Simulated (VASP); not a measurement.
Given:

```yaml
crystal:
  lattice:
    - [0.03247, 2.16453, 2.16453]
    - [2.16453, 0.03247, 2.16453]
    - [2.19699, 2.19699, 0.00000]
  atoms:
    - { symbol: Be, position: [0.25000, 0.25000, 0.25000] }
    - { symbol: Be, position: [0.75000, 0.75000, 0.75000] }
    - { symbol: C, position: [0.00000, 0.00000, 0.00000] }
```

The numbers are results of PBE GGA, VASP's PBE PAW potentials (set 64) (plane waves; VASP 6.6.1), not measurements. Settings: 600 eV cut-off, 8×8×8 Γ-centred mesh, Gaussian smearing of 0.050 eV, potentials Be C.

Problem. Give the stress tensor in GPa (positive for a compressed cell).

Solution. 
```
 0.44  -6.22   0.00
-6.22   0.44   0.00
 0.00   0.00   0.27
```
The pressure is its mean diagonal, 0.38 GPa.

The compound is Be2C in the antifluorite structure. This cell was strained or had an atom moved on purpose.
